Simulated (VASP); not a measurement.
# Gap, carriers and strain in GeW, part 3 of 3

Wanted: where the band edges of GeW lie, how heavy the carriers are and how strain moves the gap. The cell is generated by rule, not measured, and may not be a known phase.

VASP 6.6.1, plane waves and PAW; the level of theory is named at each step.

So far. Step 3 (Bands on a dense mesh): At -29.1 GPa the cell is away from the equilibrium volume of this level: left free, it would shrink.

The structure was built from a prototype and need not be the compound's stable phase.

**7. Orbitals for bands with HSE06, ENCUT 417**

Against the failed run before it, this one has the cutoff, the threshold and the exact exchange changed.

This step: PBE; plane waves and PAW (W, Ge_d); invented cell (VASP 6.6.1).

File INCAR:

```
SYSTEM = GeW
PREC = Accurate
ENCUT = 417
EDIFF = 1E-05
NELM = 100
ISMEAR = 0
SIGMA = 0.02
LREAL = .FALSE.
ALGO = Normal
GGA = PE
NBANDS = 16
LORBIT = 11
LWAVE = .TRUE.
LCHARG = .FALSE.
KPAR = 4
```

File POSCAR:

```
GeW
1.0
    0.0000000000      2.7600000000      2.7600000000
    2.7600000000      0.0000000000      2.7600000000
    2.7600000000      2.7600000000      0.0000000000
W Ge
1 1
Direct
    0.0000000000      0.0000000000      0.0000000000
    0.5000000000      0.5000000000      0.5000000000
```

File KPOINTS:

```
Automatic mesh
0
Gamma
4 4 4
0 0 0
```

PAW data sets: W and Ge_d (LDA family, release 64).

On the command line:

```
> mpirun -np 4 vasp_std
```

The log of the run:

```text
[banner, memory and clock lines left out]
running    4 mpi-ranks, on    1 nodes
[...]
[... a notice as in an earlier step ...]

 LDA part: xc-table for (Slater+PW92), standard interpolation
 POSCAR, INCAR and KPOINTS ok, starting setup
[...]
entering main loop
       N       E                     dE             d eps       ncg     rms          rms(c)
DAV:   1     0.112945805576E+03    0.11295E+03   -0.90146E+03   272   0.232E+03
DAV:   2    -0.380468459065E+00   -0.11333E+03   -0.10941E+03   288   0.510E+02
DAV:   3    -0.158958709120E+02   -0.15515E+02   -0.15339E+02   280   0.109E+02
DAV:   4    -0.163376682782E+02   -0.44180E+00   -0.44158E+00   352   0.193E+01
[...]
DAV:   9    -0.150592695702E+02    0.64492E-03   -0.31664E-03   304   0.986E-01    0.897E-02
DAV:  10    -0.150592915062E+02   -0.21936E-04   -0.30115E-04   344   0.207E-01    0.230E-02
DAV:  11    -0.150592851893E+02    0.63169E-05   -0.47336E-05   288   0.104E-01
   1 F= -.15059285E+02 E0= -.15058250E+02  d E =-.206947E-02
 writing wavefunctions
```

Run time: 3.2 s. Hardware: 4 MPI ranks of AMD EPYC 7R43, shared host; peak memory 0.47 GiB; 9.2 s of CPU time.

OUTCAR, selected parts (step 7):

```text
  Total       -6.1156421     -6.1156421     -6.1156421      0.0000000      0.0000000      0.0000000
  in kB     -233.0211839   -233.0211839   -233.0211839      0.0000000      0.0000000      0.0000000
  external PRESSURE =    -233.0211839 kB  Pullay stress =       0.0000000 kB

 POSITION                                       TOTAL-FORCE (eV/Angst)
 -----------------------------------------------------------------------------------
      0.00000      0.00000      0.00000        -0.000000      0.000000     -0.000000
      2.76000      2.76000      2.76000         0.000000     -0.000000      0.000000
 -----------------------------------------------------------------------------------
    total drift:                                0.000000      0.000000      0.000000

  FREE ENERGIE OF THE ION-ELECTRON SYSTEM (eV)
  ---------------------------------------------------
  free  energy   TOTEN  =       -15.0592851893 eV

  energy  without entropy=      -15.0572157220  energy(sigma->0) =      -15.05825046

[... 1 part as in an earlier step ...]

[... 2 further parts left out ...]
[key lines of the parts left out:]
E-fermi :   5.1401
```

The run ends at a pressure of -23.30 GPa.

**8. Bands with HSE06, ENCUT 417**

This step: HSE06; plane waves and PAW (W, Ge_d); invented cell (VASP 6.6.1).

File INCAR:

```
SYSTEM = GeW
PREC = Accurate
ENCUT = 417
EDIFF = 1E-06
NELM = 100
ISMEAR = 0
SIGMA = 0.02
LREAL = .FALSE.
ALGO = Normal
LHFCALC = .TRUE.
AEXX = 0.25
GGA = PE
HFSCREEN = 0.2
LASPH = .TRUE.
NBANDS = 16
PRECFOCK = Fast
LORBIT = 11
LWAVE = .FALSE.
LCHARG = .FALSE.
KPAR = 4
ISIF = 2
```

POSCAR is that of step 7.

KPOINTS is that of step 7.

File KPOINTS_OPT:

```
Line mode
8
Line-mode
Reciprocal
  0.00000000   0.00000000   0.00000000 GAMMA
  0.50000000   0.00000000   0.50000000 X

  0.50000000   0.00000000   0.50000000 X
  0.50000000   0.25000000   0.75000000 W

  0.50000000   0.25000000   0.75000000 W
  0.37500000   0.37500000   0.75000000 K

  0.37500000   0.37500000   0.75000000 K
  0.00000000   0.00000000   0.00000000 GAMMA

  0.00000000   0.00000000   0.00000000 GAMMA
  0.50000000   0.50000000   0.50000000 L

  0.50000000   0.50000000   0.50000000 L
  0.62500000   0.25000000   0.62500000 U

  0.62500000   0.25000000   0.62500000 U
  0.50000000   0.25000000   0.75000000 W

  0.50000000   0.25000000   0.75000000 W
  0.50000000   0.50000000   0.50000000 L

  0.50000000   0.50000000   0.50000000 L
  0.37500000   0.37500000   0.75000000 K

  0.62500000   0.25000000   0.62500000 U
  0.50000000   0.00000000   0.50000000 X
```

The WAVECAR or CHGCAR of an earlier step is read.

On the command line:

```
> mpirun -np 4 vasp_std
```

The log of the run:

```text
[... set-up lines as in an earlier step ...]
 entering main loop
       N       E                     dE             d eps       ncg     rms          rms(c)
DAV:   1    -0.175351609936E+02   -0.17535E+02   -0.98809E-01   312   0.148E+01    0.361E+00
DAV:   2    -0.175252421692E+02    0.99188E-02   -0.40670E-02   352   0.246E+00    0.199E+00
DAV:   3    -0.175246593647E+02    0.58280E-03   -0.89512E-03   328   0.986E-01    0.114E+00
DAV:   4    -0.175240144799E+02    0.64488E-03   -0.46944E-04   264   0.213E-01    0.703E-01
[...]
DAV:   8    -0.175237625341E+02    0.37408E-05   -0.42373E-06   280   0.173E-02    0.822E-02
DAV:   9    -0.175237612603E+02    0.12738E-05   -0.66635E-07   160   0.669E-03    0.486E-02
DAV:  10    -0.175237610283E+02    0.23198E-06   -0.32148E-07   152   0.430E-03
   1 F= -.17523761E+02 E0= -.17522726E+02  d E =-.206938E-02
 Start KPOINTS_OPT (optional k-point list driver)
k-point batch [1-8\80]
       N       E                     dE             ncg
DAV:   1    -0.629703848184E+03   -0.29863E+04      272
DAV:   2    -0.157777157164E+04   -0.94807E+03      296
DAV:   3    -0.167958804654E+04   -0.10182E+03      288
DAV:   4    -0.168275114140E+04   -0.31631E+01      344
DAV:   5    -0.168280330402E+04   -0.52163E-01      328
DAV:   6    -0.168280456473E+04   -0.12607E-02      320
DAV:   7    -0.168280460838E+04   -0.43651E-04      320
DAV:   8    -0.168280461013E+04   -0.17484E-05      288
DAV:   9    -0.168280461022E+04   -0.94644E-07      224
k-point batch [9-16\80]
 -----------------------------------------------------------------------------
|                     _     ____    _    _    _____     _                     |
|                    | |   |  _ \  | |  | |  / ____|   | |                    |
|                    | |   | |_) | | |  | | | |  __    | |                    |
|                    |_|   |  _ <  | |  | | | | |_ |   |_|                    |
|                     _    | |_) | | |__| | | |__| |    _                     |
|                    (_)   |____/   \____/   \_____|   (_)                    |
|                                                                             |
|                                                                             |
|     internal error in CHECK_GEN_LAYOUT: G-vectors changed at ik:10 old:     |
|     792 new: 791                                                            |
|                                                                             |
|     If you are not a developer, you should not encounter this problem.      |
|     Please submit a bug report.                                             |
|                                                                             |
 -----------------------------------------------------------------------------

 -----------------------------------------------------------------------------
[...]
|                    |_|   |  _ <  | |  | | | | |_ |   |_|                    |
|                     _    | |_) | | |__| | | |__| |    _                     |
|                    (_)   |____/   \____/   \_____|   (_)                    |
|                                                                             |
|                                                                             |
|     internal error in CHECK_GEN_LAYOUT: G-vectors changed at ik:10 old:     |
|     792 new: 791                                                            |
|                                                                             |
|     If you are not a developer, you should not encounter this problem.      |
|     Please submit a bug report.                                             |
|                                                                             |
 -----------------------------------------------------------------------------

 -----------------------------------------------------------------------------
|                     _     ____    _    _    _____     _                     |
|                    | |   |  _ \  | |  | |  / ____|   | |                    |
|                    | |   | |_) | | |  | | | |  __    | |                    |
|                    |_|   |  _ <  | |  | | | | |_ |   |_|                    |
|                     _    | |_) | | |__| | | |__| |    _                     |
|                    (_)   |____/   \____/   \_____|   (_)                    |
|                                                                             |
|                                                                             |
|     internal error in CHECK_GEN_LAYOUT: G-vectors changed at ik:10 old:     |
|     792 new: 791                                                            |
|                                                                             |
|     If you are not a developer, you should not encounter this problem.      |
|     Please submit a bug report.                                             |
|                                                                             |
 -----------------------------------------------------------------------------

 -----------------------------------------------------------------------------
|                     _     ____    _    _    _____     _                     |
|                    | |   |  _ \  | |  | |  / ____|   | |                    |
|                    | |   | |_) | | |  | | | |  __    | |                    |
|                    |_|   |  _ <  | |  | | | | |_ |   |_|                    |
|                     _    | |_) | | |__| | | |__| |    _                     |
|                    (_)   |____/   \____/   \_____|   (_)                    |
|                                                                             |
|                                                                             |
|     internal error in CHECK_GEN_LAYOUT: G-vectors changed at ik:10 old:     |
|     792 new: 791                                                            |
|                                                                             |
|     If you are not a developer, you should not encounter this problem.      |
|     Please submit a bug report.                                             |
|                                                                             |
 -----------------------------------------------------------------------------

1
1
1
1
```

The job ended after 80 s (4 MPI ranks).

The run ended with an error.

VASP's message: “internal error in CHECK_GEN_LAYOUT: G-vectors changed at ik:10 old: 792 new: 791”. No number of this run is used.

**9. Outcome**

```
gap, LDA                     : none
gap with spin-orbit coupling : none
```

**Reading.** At this level the bands overlap or touch. Masses were not obtained, since there is no gap at this level. The strain response was not obtained, since there is no gap at this level.

[Lines on the potential files, build, host, timing and source positions are cut from VASP's logs without a mark.]

[Logs are printed without paths, hosts, clocks, repeated set-up lines and the standing remarks that a program may print on its own settings, such as how far it seeks lower states.]

[Hosts, paths, dates, database ids (printed as entryN), source tags and the programs' standing remarks are cut or masked in the printed files.]

[In band tables of VASP the shares of atoms and orbitals are scaled to a sum of 1 inside the atoms' spheres.]
